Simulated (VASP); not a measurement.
# KVF3 (P1) in VASP: single point with PBE+U

Aim: the single point of KVF3 with PBE+U.

Program: VASP 6.6.1. These are calculated values, not measurements. Logs are shortened: lines on timing, memory, paths and dates and some standing lists are left out, and cuts for length are marked.

**1. Starting point**

The typed cell holds 5 atoms: a = 4.214 Å, b = 4.311 Å, c = 4.140 Å, α = 88.69°, β = 89.25°, γ = 90.11°.

The cell was built by a generator and needn't be a form met in nature.

**2. Single point, PBE+U, collinear spin, twin_end start**

Input file INCAR:

```
  PREC = Accurate
  ENCUT = 520
  EDIFF = 1E-7
  ISMEAR = -1
  SIGMA = 0.034
  LREAL = F
  LASPH = T
  NELM = 150
  ALGO = Normal
  ISIF = 2
  LWAVE = F
  LCHARG = T
  ISPIN = 2
  MAGMOM = 2.14 0.04 0.02 0.03 0
  LORBIT = 11
  LMAXMIX = 4
  LDAU = T
  LDAUTYPE = 2
  LDAUL = 2 -1 -1
  LDAUU = 2.23 0 0
  LDAUJ = 0 0 0
  LDAUPRINT = 1
  GGA = PE
  LELF = T
  LVHAR = T
  NBANDS = 34
```

Input file KPOINTS:

```
Automatic mesh
0
Gamma
  4 4 4
  0.5 0.5 0
```

Input file POSCAR:

```
KVF3
1.0
    4.2139550000     -0.0042990000      0.0271860000
   -0.0042990000      4.3111760000      0.0482100000
    0.0271860000      0.0482100000      4.1398450000
V F K
1 3 1
Direct
    0.4987020000      0.4838260000      0.4877230000
    0.5102200000      0.5019070000      0.0561290000
    0.0229740000      0.4929490000      0.5427230000
    0.4504750000      0.0533910000      0.5244620000
    0.0184210000      0.0170250000      0.9670590000
```

Potentials or basis: VASP PAW PBE potentials, release 64 (V_sv, F, K_sv).

On the command line:

```bash
$ cat potpaw_PBE.64/V_sv/POTCAR potpaw_PBE.64/F/POTCAR potpaw_PBE.64/K_sv/POTCAR > POTCAR
$ mpirun -np 1 vasp_std > vasp.out
```

OUTCAR:

```text
PREC = Accurate
   ENCUT = 520
   EDIFF = 1E-7
   ISMEAR = -1
   LREAL = F
   LASPH = T
   NELM = 150
   ISIF = 2
   ISPIN = 2
   LORBIT = 11
   GGA = PE

 ion  position               nearest neighbor table
   1  0.499  0.484  0.488-   2 1.79   4 1.87   3 2.02   3 2.22   2 2.36
   2  0.510  0.502  0.056-   1 1.79   1 2.36
   3  0.023  0.493  0.543-   1 2.02   1 2.22   5 2.67
   4  0.450  0.053  0.524-   1 1.87   5 2.57
   5  0.018  0.017  0.967-   4 2.57   3 2.67

  LATTYP: Found a triclinic cell.
 ALAT       =     5.8690506817
 B/A-ratio  =     0.7054317953
 C/A-ratio  =     1.0282217987
 COS(alpha) =     0.0072206702
 COS(beta)  =     0.5074815990
 COS(gamma) =     0.6960940479

  Lattice vectors:

 A1 = (  -4.1867690000,   0.0525090000,   4.1126590000)
 A2 = (   0.0271860000,   0.0482100000,   4.1398450000)
 A3 = (  -4.2182540000,   4.3154750000,   0.0210240000)

Analysis of symmetry for initial positions (statically):
=====================================================================
 Subroutine PRICEL returns:
 Original cell was already a primitive cell.

 Routine SETGRP: Setting up the symmetry group for a
 triclinic supercell.

 Subroutine GETGRP returns: Found  1 space group operations
 (whereof  1 operations were pure point group operations)
 out of a pool of  2 trial point group operations.

The static configuration has the point symmetry C_1 .

Analysis of symmetry for dynamics (positions and initial velocities):
=====================================================================
 Subroutine PRICEL returns:
 Original cell was already a primitive cell.

 Routine SETGRP: Setting up the symmetry group for a
 triclinic supercell.

 Subroutine GETGRP returns: Found  1 space group operations
 (whereof  1 operations were pure point group operations)
 out of a pool of  2 trial point group operations.

The dynamic configuration has the point symmetry C_1 .

Analysis of structural, dynamic, and magnetic symmetry:
=====================================================================
 Subroutine PRICEL returns:
 Original cell was already a primitive cell.

 Routine SETGRP: Setting up the symmetry group for a
 triclinic supercell.

 Subroutine GETGRP returns: Found  1 space group operations
 (whereof  1 operations were pure point group operations)
 out of a pool of  2 trial point group operations.

The overall configuration has the point symmetry C_1 .

 Subroutine INISYM returns: Found  1 space group operations
 (whereof  1 operations are pure point group operations),
 and found     1 'primitive' translations

----------------------------------------------------------------------------------------

                                     Primitive cell

  volume of cell :      75.1959

  direct lattice vectors                    reciprocal lattice vectors
     4.213955000 -0.004299000  0.027186000     0.237317091  0.000254107 -0.001561400
    -0.004299000  4.311176000  0.048210000     0.000254107  0.231985754 -0.002703227
     0.027186000  0.048210000  4.139845000    -0.001561400 -0.002703227  0.241596671

  length of vectors
     4.214044886  4.311447691  4.140214959     0.237322363  0.232001642  0.241616839

  position of ions in fractional coordinates (direct lattice)
     0.498702000  0.483826000  0.487723000
     0.510220000  0.501907000  0.056129000
     0.022974000  0.492949000  0.542723000
     0.450475000  0.053391000  0.524462000
     0.018421000  0.017025000  0.967059000

  ion indices of the primitive-cell ions
   primitive index   ion index
                 1           1
                 2           2
                 3           3
                 4           4
[... 83 lines left out ...]
   PSTRESS=    0.0 pullay stress
   NELECT =      43.0000    total number of electrons
   NUPDOWN=      -1.0000    fix difference up-down
   EMIN   =  10.00;   EMAX   =-10.00  energy-range for DOS
   EFERMI =   0.00;   METHOD = LEGACY
   ISMEAR =    -1;   SIGMA  =   0.03  broadening in eV -4-tet -1-fermi 0-gaus
   EFERMI_NEDOS =   21; number of points for ismear=-14 and -15
   IALGO  =     38    algorithm
   IMIX   =      4    mixing-type and parameters
     AMIX     =   0.40;   BMIX     =  1.00
     AMIX_MAG =   1.60;   BMIX_MAG =  1.00
  volume/ion in A,a.u.               =      15.04       101.49
  Fermi-wavevector in a.u.,A,eV,Ry     =   1.358833  2.567823 25.122183  1.846428
  Thomas-Fermi vector in A             =   2.485633
   LORBIT       =     11    0 simple, 1 ext, 2 COOP (PROOUT), +10 PAW based schemes
 LDA+U is selected, type is set to LDAUTYPE =  2
   angular momentum for each species LDAUL =     2   -1   -1
   U (eV)           for each species LDAUU =   2.2  0.0  0.0
   J (eV)           for each species LDAUJ =   0.0  0.0  0.0
   GGA     = PE    functional components
   LHFCALC =     F    Hartree Fock is set to
   AEXX    =    0.0000 exact exchange contribution
   IVDW    =     0    specifies the selected vdW correction
   LEPSILON=     F    determine dielectric tensor
   LRPA    =     F    only Hartree local field effects (RPA)
 spin polarized calculation
  energy-cutoff  :      520.00
  volume of cell :       75.20
 maximum number of plane-waves:      2037
   NGX = 15   NGY = 17   NGZ = 15

atom =   1  type =  1  l = 2

 onsite density matrix

spin component  1

  0.8971  0.0018  0.0136 -0.0028  0.0473
  0.0018  0.9069 -0.0059  0.0013 -0.0509
  0.0136 -0.0059  0.1441 -0.0007  0.0100
 -0.0028  0.0013 -0.0007  0.9105  0.0182
  0.0473 -0.0509  0.0100  0.0182  0.1165

spin component  2

  0.0239 -0.0019 -0.0041 -0.0012 -0.0074
 -0.0019  0.0349 -0.0015  0.0011  0.0068
 -0.0041 -0.0015  0.1240 -0.0009  0.0080
 -0.0012  0.0011 -0.0009  0.0311 -0.0029
 -0.0074  0.0068  0.0080 -0.0029  0.0896

 occupancies and eigenvectors

  o =  0.0226  v =  0.0000  0.0000  0.0000  0.0000  0.0000  0.9770  0.0843  0.0344  0.1632  0.1022      0.0000  0.0000  0.0000  0.0000  0.0000  0.0000  0.0000  0.0000  0.0000  0.0000
  o =  0.0305  v =  0.0000  0.0000  0.0000  0.0000  0.0000  0.1238  0.4033  0.0093 -0.9034 -0.0761      0.0000  0.0000  0.0000  0.0000  0.0000  0.0000  0.0000  0.0000  0.0000  0.0000
  o =  0.0348  v =  0.0000  0.0000  0.0000  0.0000  0.0000  0.1327 -0.9019 -0.0234 -0.3943  0.1134      0.0000  0.0000  0.0000  0.0000  0.0000  0.0000  0.0000  0.0000  0.0000  0.0000
  o =  0.0895  v =  0.0000  0.0000  0.0000  0.0000  0.0000 -0.0969  0.1292 -0.2297 -0.0387  0.9590      0.0000  0.0000  0.0000  0.0000  0.0000  0.0000  0.0000  0.0000  0.0000  0.0000
  o =  0.1078  v = -0.0541  0.0600 -0.2381 -0.0224  0.9676  0.0000  0.0000  0.0000  0.0000  0.0000      0.0000  0.0000  0.0000  0.0000  0.0000  0.0000  0.0000  0.0000  0.0000  0.0000
  o =  0.1261  v =  0.0000  0.0000  0.0000  0.0000  0.0000  0.0554 -0.0020 -0.9723  0.0158 -0.2264      0.0000  0.0000  0.0000  0.0000  0.0000  0.0000  0.0000  0.0000  0.0000  0.0000
  o =  0.1459  v =  0.0325 -0.0234 -0.9710  0.0048 -0.2356  0.0000  0.0000  0.0000  0.0000  0.0000      0.0000  0.0000  0.0000  0.0000  0.0000  0.0000  0.0000  0.0000  0.0000  0.0000
  o =  0.8998  v =  0.9790  0.1253  0.0172  0.1500  0.0547  0.0000  0.0000  0.0000  0.0000  0.0000      0.0000  0.0000  0.0000  0.0000  0.0000  0.0000  0.0000  0.0000  0.0000  0.0000
  o =  0.9102  v =  0.0596 -0.9284  0.0088  0.3596  0.0714  0.0000  0.0000  0.0000  0.0000  0.0000      0.0000  0.0000  0.0000  0.0000  0.0000  0.0000  0.0000  0.0000  0.0000  0.0000
  o =  0.9113  v =  0.1843 -0.3438  0.0070 -0.9207  0.0120  0.0000  0.0000  0.0000  0.0000  0.0000      0.0000  0.0000  0.0000  0.0000  0.0000  0.0000  0.0000  0.0000  0.0000  0.0000

 number of electron      43.0000006 magnetization       2.9999978

 Free energy of the ion-electron system (eV)
  ---------------------------------------------------
  ext. energy  EPLUGINS =         0.00000000
  ---------------------------------------------------
  free energy    TOTEN  =       -26.75798034 eV

  energy without entropy =      -26.75798034  energy(sigma->0) =      -26.75798034

 E-fermi :   4.5525     XC(G=0):  -9.2995

 val. band max:        3.8248626050   @ k =   0.3750   0.3750   0.5000
 cond. band min:       5.2282170142   @ k =  -0.1250   0.1250   0.0000
 fundamental gap:      1.4033544092
 Fermi energy:         4.5525306809

 spin component 1

 k-point     1 :       0.1250    0.1250    0.0000
  band No.  band energies     occupation
      1     -60.6461      1.00000
      2     -34.7395      1.00000
      3     -34.6439      1.00000
      4     -34.5878      1.00000
      5     -27.5125      1.00000
      6     -21.4983      1.00000
[... 1721 lines left out ...]
     32      12.4091      0.00000
     33      13.8201      0.00000

 [... further k-points ...]

 [bands above 33 left out]

------------------------ aborting loop because EDIFF is reached ----------------------------------------

  FORCE on cell =-STRESS in cart. coord.  units (eV):
  Direction    XX          YY          ZZ          XY          YZ          ZX
  --------------------------------------------------------------------------------------
  -------------------------------------------------------------------------------------
  Total        1.1806022      3.9622828      8.0165852      0.3250167     -1.2120305     -0.9187268
  in kB       25.1547439     84.4231960    170.8070283      6.9250362    -25.8243778    -19.5750426
  external PRESSURE =      93.4616561 kB  Pullay stress =       0.0000000 kB

 VOLUME and BASIS-vectors are now :
 -----------------------------------------------------------------------------
  energy-cutoff  :      520.00
  volume of cell :       75.20
      direct lattice vectors                 reciprocal lattice vectors
     4.213955000 -0.004299000  0.027186000     0.237317091  0.000254107 -0.001561400
    -0.004299000  4.311176000  0.048210000     0.000254107  0.231985754 -0.002703227
     0.027186000  0.048210000  4.139845000    -0.001561400 -0.002703227  0.241596671

 POSITION                                       TOTAL-FORCE (eV/Angst)
 -----------------------------------------------------------------------------------
      2.11269      2.10723      2.05598         0.921722      2.866808      4.995098
      2.14941      2.16432      0.27043         0.136688      0.255061     -5.028166
      0.10945      2.15126      2.27118        -1.174825      0.264971     -0.219815
      1.91231      0.25353      2.18601         0.303394     -3.224480     -0.035964
      0.10384      0.11994      4.00480        -0.186979     -0.162359      0.288847
 -----------------------------------------------------------------------------------
    total drift:                               -0.001524      0.000051     -0.000209

  FREE ENERGIE OF THE ION-ELECTRON SYSTEM (eV)
  ---------------------------------------------------
  free  energy   TOTEN  =       -26.7579803357 eV

  energy  without entropy=      -26.7579803356  energy(sigma->0) =      -26.75798034

 total charge

# of ion       s       p       d       tot
------------------------------------------
    1        2.160   6.146   3.250  11.556
    2        1.735   4.406   0.000   6.142
    3        1.731   4.378   0.000   6.109
    4        1.734   4.390   0.000   6.124
    5        1.954   5.585   0.023   7.562
--------------------------------------------------
tot          9.313  24.906   3.274  37.493

 magnetization (x)

# of ion       s       p       d       tot
------------------------------------------
    1        0.015   0.013   2.661   2.689
    2       -0.000   0.034   0.000   0.033
    3        0.000   0.013   0.000   0.014
    4       -0.000   0.020   0.000   0.020
    5        0.000   0.001   0.002   0.003
--------------------------------------------------
tot          0.014   0.081   2.663   2.759
```

It took 2.3 min on 1 thread of Intel Xeon 6975P-C, shared host; peak memory 0.28 GiB.

What came out:

| Item | Value |
| --- | --- |
| Free energy | -26.7580 eV |
| Pressure | 9.3 GPa |
| Largest force | 5.833 eV/Å |
| Band gap on the k mesh | 1.40 eV, indirect (least direct gap 2.08 eV) |
| Net moment | 3.00 μB per cell |
| Site moments | V +2.69; F +0.03, +0.01, +0.02; K +0.00 μB |
| Valence electrons inside the program's atomic spheres | V 11.56; F 6.14, 6.11, 6.12; K 7.56 |

Forces in eV/Å, atoms in the order of the input:
```
V    0.922  2.867  4.995
F    0.137  0.255 -5.028
F   -1.175  0.265 -0.220
F    0.303 -3.224 -0.036
K   -0.187 -0.162  0.289
```

Stress tensor (GPa, compression positive):
```
 2.52  0.69 -1.96
 0.69  8.44 -2.58
-1.96 -2.58 17.08
```

Eigenvalues of the final occupation matrices:
```tsv
site	spin	trace	eigenvalues
site 1 d	1	2.98	0.11 0.15 0.90 0.91 0.91
site 1 d	2	0.30	0.02 0.03 0.03 0.09 0.13
```

Caveat: forces of over 1 eV/Å show positions far from the minimum, so gaps and moduli don't describe the material at rest.
